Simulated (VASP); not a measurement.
Data:

```
CELL_PARAMETERS angstrom
      0.00000     3.09567     3.09567
      3.09567     0.00000     3.09567
      3.09567     3.09567     0.00000
ATOMIC_POSITIONS crystal
  Cd 0.00000 0.00000 0.00000
  Se 0.23385 0.26615 0.26615
```

The numbers are results of PBE GGA, VASP's PBE PAW potentials (set 64) (plane waves; VASP), not measurements. Settings: 480 eV cut-off, 8×8×8 Γ-centred mesh, Gaussian smearing of 0.050 eV, potentials Cd Se.

Which forces act on the atoms, in eV/Å?

```tsv
atom	Fx	Fy	Fz
Cd1	0.420	0.000	0.000
Se2	-0.420	0.000	0.000
```

Give the stress tensor in GPa (positive for a compressed cell).

```
 0.37   0.00   0.00
 0.00   0.56  -1.42
 0.00  -1.42   0.56
```
The pressure is its mean diagonal, 0.49 GPa.

The compound is CdSe in the zinc blende structure, whereas wurtzite is the usual form. This cell was strained or had an atom moved on purpose.
